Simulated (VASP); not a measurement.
# Which face does Ca expose?, part 2 of 4

How do surface energy, work function and relaxation of Ca depend on the face?

VASP 6.6.1; PBEsol; plane waves and PAW (Ca_pv).

So far. Step 3 (The bulk reference, job self-consistent run, k-mesh …): The run ends at a pressure of -0.05 GPa.

## Step 4: Surface relaxation, 7 atoms, face Ca(111)

System of this step: Ca(111). The cell holds 7 atoms: 7 Ca. Its edges and angles: a = 3.859 Å, b = 3.859 Å, c = 33.903 Å, α = 90.0°, β = 90.0°, γ = 60.0°. It derives from Ca. 7 layers of fcc Ca, cut at this functional's lattice. Vacuum lies along c.

All atoms relax at the fixed cell.

INCAR

```
SYSTEM = Ca
PREC = Normal
ENCUT = 320
EDIFF = 1E-05
NELM = 120
ISMEAR = 1
SIGMA = 0.15
LREAL = .FALSE.
ALGO = Fast
GGA = PS
NBANDS = 35
LORBIT = 11
LWAVE = .FALSE.
LCHARG = .FALSE.
KPAR = 4
IBRION = 2
NSW = 40
ISIF = 2
EDIFFG = -0.03
POTIM = 0.4
MAXMIX = 40
```

POSCAR

```
Ca
1.0
    3.8585670989      0.0000000000      0.0000000000
    1.9292835495      3.3416171299      0.0000000000
    0.0000000000      0.0000000000     33.9030410612
Ca
7
Direct
    0.0000000000      0.0000000000      0.2212190900
    0.3333333300      0.3333333300      0.3141460600
    0.6666666700      0.6666666700      0.4070730300
    0.0000000000      0.0000000000      0.5000000000
    0.3333333300      0.3333333300      0.5929269700
    0.6666666700      0.6666666700      0.6858539400
    0.0000000000      0.0000000000      0.7787809100
```

KPOINTS

```
Automatic mesh
0
Gamma
9 9 1
0 0 0
```

The projector-augmented-wave data sets are Ca_pv (PBE family, release 64).

The run is started by

```sh
$ mpirun -np 4 vasp_std
```

The program printed:

```text
[banner, memory and clock lines left out]
running    4 mpi-ranks, on    1 nodes
 distrk:  each k-point on    1 cores,    4 groups
 distr:  one band on    1 cores,    1 groups

 POSCAR found type information on POSCAR Ca
 POSCAR found :  1 types and       7 ions
 [... a notice as in an earlier step ...]

 LDA part: xc-table for (Slater+PW92), standard interpolation
 POSCAR, INCAR and KPOINTS ok, starting setup
 FFT: planning ... GRIDC
 FFT: planning ... GRID_SOFT
 FFT: planning ... GRID
 WAVECAR not read
 entering main loop
       N       E                     dE             d eps       ncg     rms          rms(c)
DAV:   1     0.457049069391E+03    0.45705E+03   -0.19295E+04   928   0.148E+03
DAV:   2     0.529437952521E+02   -0.40411E+03   -0.40185E+03   848   0.408E+02
DAV:   3    -0.962823246211E+01   -0.62572E+02   -0.61832E+02  1066   0.177E+02
DAV:   4    -0.145650031751E+02   -0.49368E+01   -0.48554E+01  1184   0.543E+01
DAV:   5    -0.148674927622E+02   -0.30249E+00   -0.29873E+00  1400   0.127E+01    0.248E+00
RMM:   6    -0.187917831036E+02   -0.39243E+01   -0.13375E+01  1036   0.118E+01    0.456E+00
RMM:   7    -0.140542022692E+02    0.47376E+01   -0.12403E+00   962   0.779E+00    0.140E+00
RMM:   8    -0.139854768266E+02    0.68725E-01   -0.52969E-01  1012   0.315E+00    0.717E-01
RMM:   9    -0.139886006569E+02   -0.31238E-02   -0.40395E-01  1204   0.202E+00    0.309E-01
RMM:  10    -0.139987859442E+02   -0.10185E-01   -0.11043E-01  1212   0.104E+00    0.194E-01
RMM:  11    -0.140042843267E+02   -0.54984E-02   -0.27468E-02  1160   0.517E-01    0.176E-01
RMM:  12    -0.140037255760E+02    0.55875E-03   -0.22583E-02  1040   0.431E-01    0.122E-01
RMM:  13    -0.140028085799E+02    0.91700E-03   -0.53109E-03  1274   0.244E-01    0.315E-02
RMM:  14    -0.140033171489E+02   -0.50857E-03   -0.20367E-03   954   0.118E-01    0.174E-02
RMM:  15    -0.140033666650E+02   -0.49516E-04   -0.83708E-04   850   0.736E-02    0.147E-02
RMM:  16    -0.140033357567E+02    0.30908E-04   -0.42585E-04   810   0.527E-02    0.662E-03
RMM:  17    -0.140033480389E+02   -0.12282E-04   -0.15589E-04   781   0.405E-02    0.602E-03
RMM:  18    -0.140033820385E+02   -0.34000E-04   -0.36046E-05   739   0.298E-02    0.417E-03
RMM:  19    -0.140034263960E+02   -0.44357E-04   -0.58174E-06   661   0.229E-02    0.249E-03
RMM:  20    -0.140034898331E+02   -0.63437E-04    0.74004E-06   635   0.212E-02    0.195E-03
RMM:  21    -0.140035039762E+02   -0.14143E-04    0.14069E-05   574   0.144E-02    0.589E-04
RMM:  22    -0.140035096069E+02   -0.56307E-05    0.87247E-06   573   0.149E-02
   1 F= -.14003510E+02 E0= -.14002112E+02  d E =-.140035E+02
 curvature:   0.00 expect dE= 0.000E+00 dE for cont linesearch  0.000E+00
 trial: gam= 0.00000 g(F)=  0.663E-03 g(S)=  0.000E+00 ort = 0.000E+00 (trialstep = 0.100E+01)
 search vector abs. value=  0.663E-03
 bond charge predicted
       N       E                     dE             d eps       ncg     rms          rms(c)
DAV:   1    -0.140039559289E+02   -0.45195E-03   -0.39015E-02  1245   0.194E+00    0.342E-02
RMM:   2    -0.140040689933E+02   -0.11306E-03   -0.15767E-03   992   0.306E-01    0.146E-02
RMM:   3    -0.140041278363E+02   -0.58843E-04   -0.67936E-04  1148   0.156E-01    0.811E-03
RMM:   4    -0.140041442418E+02   -0.16406E-04   -0.10895E-04   880   0.586E-02    0.101E-02
RMM:   5    -0.140041464177E+02   -0.21758E-05   -0.19757E-05   558   0.333E-02
   2 F= -.14004146E+02 E0= -.14002762E+02  d E =-.636811E-03
[...]
3 F= -.14005789E+02 E0= -.14004376E+02  d E =-.227974E-02
 curvature:  -2.72 expect dE=-0.750E-03 dE for cont linesearch -0.723E-03
 ZBRENT: increasing intervall
 opt :  10.0000  next Energy=   -14.007325 (dE=-0.382E-02)
 bond charge predicted
       N       E                     dE             d eps       ncg     rms          rms(c)
DAV:   1    -0.140009583151E+02    0.48285E-02   -0.13727E+00  1245   0.116E+01    0.202E-01
RMM:   2    -0.140051966486E+02   -0.42383E-02   -0.60126E-02  1017   0.191E+00    0.542E-02
RMM:   3    -0.140073914536E+02   -0.21948E-02   -0.19851E-02  1215   0.801E-01    0.367E-02
RMM:   4    -0.140076561890E+02   -0.26474E-03   -0.25580E-03  1254   0.277E-01    0.511E-02
RMM:   5    -0.140077120863E+02   -0.55897E-04   -0.56439E-04  1113   0.105E-01    0.641E-02
RMM:   6    -0.140077235981E+02   -0.11512E-04   -0.10934E-04   801   0.518E-02    0.686E-02
RMM:   7    -0.140077279258E+02   -0.43277E-05   -0.33154E-05   632   0.355E-02
   4 F= -.14007728E+02 E0= -.14006270E+02  d E =-.421832E-02
 curvature:  -5.77 expect dE=-0.427E-03 dE for cont linesearch -0.695E-04
 trial: gam=-0.02326 g(F)=  0.739E-04 g(S)=  0.000E+00 ort = 0.893E-04 (trialstep = 0.280E+01)
 search vector abs. value=  0.701E-04
 reached required accuracy - stopping structural energy minimisation
```

Wall time 91 s (4 MPI ranks of AMD EPYC 7R43, shared host); peak memory 0.94 GiB.

From OUTCAR (step 4):

```text
  LATTYP: Found a hexagonal cell.
 ALAT       =     3.8585670990
 C/A-ratio  =     8.7864329404

 Subroutine GETGRP returns: Found 12 space group operations
 (whereof 12 operations were pure point group operations)

The static configuration has the point symmetry D_3d.

 Found     12 irreducible k-points:

   k-points           NKPTS =     12   k-points in BZ     NKDIM =     12   number of bands    NBANDS=     35

   dimension x,y,z NGX =    18 NGY =   18 NGZ =  150
   dimension x,y,z NGXF=    36 NGYF=   36 NGZF=  300

   ENCUT  =  320.0 eV  23.52 Ry    4.85 a.u.   5.63  5.63 49.45*2*pi/ulx,y,z

   NELECT =      56.0000    total number of electrons

 E-fermi :   0.5530

 k-point     1 :       0.0000    0.0000    0.0000
  band No.  band energies     occupation
    ...
     25      -2.5242      2.00000
     26      -1.9616      2.00000
     27      -1.3598      2.00000
     28      -0.7882      2.00000
     29       0.4357      1.97075
     30       0.7051     -0.05301
     31       1.0656     -0.00002
     32       1.4229     -0.00000
     33       1.8454     -0.00000
     34       2.2399     -0.00000
    ...

 k-point     2 :       0.1111    0.0000    0.0000
  band No.  band energies     occupation
    ...
     25      -2.3426      2.00000
     26      -1.7847      2.00000
     27      -1.1862      2.00000
     28      -0.6115      2.00000
     29       0.4667      1.81750
     30       0.7708     -0.05946
     31       1.1295     -0.00000
     32       1.4615     -0.00000
     33       1.8276     -0.00000
     34       2.1894     -0.00000
    ...

  Total        0.0391084      0.0391084     -0.3855774      0.0000000     -0.0000000     -0.0000000
  in kB        0.1433373      0.1433373     -1.4131907      0.0000000     -0.0000000     -0.0000000
  external PRESSURE =      -0.3755054 kB  Pullay stress =       0.0000000 kB

  energy-cutoff  :      320.00
  volume of cell :      437.14
      direct lattice vectors                 reciprocal lattice vectors
     3.858567099  0.000000000  0.000000000     0.259163564 -0.149628153  0.000000000
     1.929283550  3.341617130  0.000000000     0.000000000  0.299256306  0.000000000
     0.000000000  0.000000000 33.903041061     0.000000000  0.000000000  0.029495879

 POSITION                                       TOTAL-FORCE (eV/Angst)
 -----------------------------------------------------------------------------------
      1.92928      3.34162      7.52625         0.000000      0.000000      0.019138
      1.92928      1.11387     10.62706         0.000000      0.000000      0.008590
      3.85857      2.22774     13.79461        -0.000000      0.000000     -0.022752
      1.92928      3.34162     16.95152        -0.000000      0.000000      0.000000
      1.92928      1.11387     20.10843         0.000000      0.000000      0.022752
      3.85857      2.22774     23.27598        -0.000000     -0.000000     -0.008590
      1.92928      3.34162     26.37679        -0.000000     -0.000000     -0.019138
 -----------------------------------------------------------------------------------
    total drift:                                0.000000      0.000000     -0.000000

  FREE ENERGIE OF THE ION-ELECTRON SYSTEM (eV)
  ---------------------------------------------------
  free  energy   TOTEN  =       -14.0077279258 eV

  energy  without entropy=      -14.0033526730  energy(sigma->0) =      -14.00626951

 total charge
# of ion       s       p       d       tot
------------------------------------------
    1        0.343   6.096   0.237   6.676
    2        0.328   6.115   0.269   6.711
    3        0.326   6.116   0.261   6.703
    4        0.325   6.117   0.261   6.703
    5        0.326   6.116   0.261   6.703
    6        0.328   6.115   0.269   6.711
    7        0.343   6.096   0.237   6.676
--------------------------------------------------
tot          2.318  42.771   1.795  46.883

[... 1 part as in an earlier step ...]

[... 7 further parts left out ...]
```

The run keeps the 12 symmetry operations of its start, so it cannot find a distortion of lower symmetry.

The steps of the relaxation:

```
step  energy less that of the first step (eV)  largest force (eV/Å)
   1                                   0.0000                0.0680
   2                                  -0.0006                0.0622
   3                                  -0.0023                0.0473
   4                                  -0.0042                0.0228
```

The atoms that moved most (Å):

```
atom     dx     dy      dz  length
 Ca1  0.000  0.000   0.026   0.026
 Ca7  0.000  0.000  -0.026   0.026
 Ca6  0.000  0.000   0.023   0.023
 Ca2  0.000  0.000  -0.023   0.023
 Ca3  0.000  0.000  -0.006   0.006
 Ca5  0.000  0.000   0.006   0.006
```

Final coordinates:

```cif
data_structure
_symmetry_space_group_name_H-M 'P 1'
_symmetry_Int_Tables_number 1
_cell_length_a 3.8586
_cell_length_b 3.8586
_cell_length_c 33.9030
_cell_angle_alpha 90.000
_cell_angle_beta 90.000
_cell_angle_gamma 60.000
_cell_volume 437.14
loop_
_atom_site_label
_atom_site_type_symbol
_atom_site_fract_x
_atom_site_fract_y
_atom_site_fract_z
_atom_site_occupancy
Ca1 Ca 0.00000 0.00000 0.22199 1
Ca2 Ca 0.33333 0.33333 0.31345 1
Ca3 Ca 0.66667 0.66667 0.40688 1
Ca4 Ca 0.00000 0.00000 0.50000 1
Ca5 Ca 0.33333 0.33333 0.59312 1
Ca6 Ca 0.66667 0.66667 0.68655 1
Ca7 Ca 0.00000 0.00000 0.77801 1
```

This step gave:

```
electronic cycles       : 40
electrons               : 56
free energy (TOTEN)     : -14.01 eV
energy at zero smearing : -14.01 eV
Fermi energy            : 0.553 eV
```

The run ended after 4 ionic steps, 0.004 eV below its first step, once the forces on the free atoms met EDIFFG = -0.03.

(Continued in part 3 of 4.)

[Lines on the potential files, build, host, timing and source positions are cut from VASP's logs without a mark.]

[Logs are printed without paths, hosts, clocks, repeated set-up lines and the standing remarks that a program may print on its own settings, such as how far it seeks lower states.]

[Hosts, paths, dates, database ids (printed as entryN), source tags and the programs' standing remarks are cut or masked in the printed files.]

[Runs that stopped without an error message from VASP are left out.]

[In band tables of VASP the shares of atoms and orbitals are scaled to a sum of 1 inside the atoms' spheres.]
